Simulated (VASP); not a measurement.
Here is the system:

```yaml
crystal:
  lattice:
    - [0.00000, 2.84070, 2.84070]
    - [2.84070, 0.00000, 2.84070]
    - [2.84070, 2.84070, 0.00000]
  atoms:
    - { symbol: Y, position: [0.00000, 0.00000, 0.00000] }
    - { symbol: P, position: [0.50000, 0.50000, 0.50000] }
```

Method: PBE GGA, VASP's PBE PAW potentials (set 64) (plane waves; VASP). Settings: 400 eV cut-off, 1×1×1 Γ-centred mesh, first-order Methfessel-Paxton smearing of 0.10 eV, potentials Y_sv P.

Q: Predict the energy per atom (σ→0), pressure.

A: 
```
Quantity                       Result
---------------------  --------------
energy per atom (σ→0)  -0.284 eV/atom
pressure                    41.43 GPa
```

The structure comes from a computed database's YP entry (Fm-3m); how it stands against other phases isn't given here. The cell was not relaxed at this level. The k-mesh is coarse (spacing up to 1.92 per Å, 2π included), so the numbers may not be converged in it. The run is one of a series of settings (KPOINTS 1×1×1 Γ-centred mesh against the base run), some of them coarse on purpose.
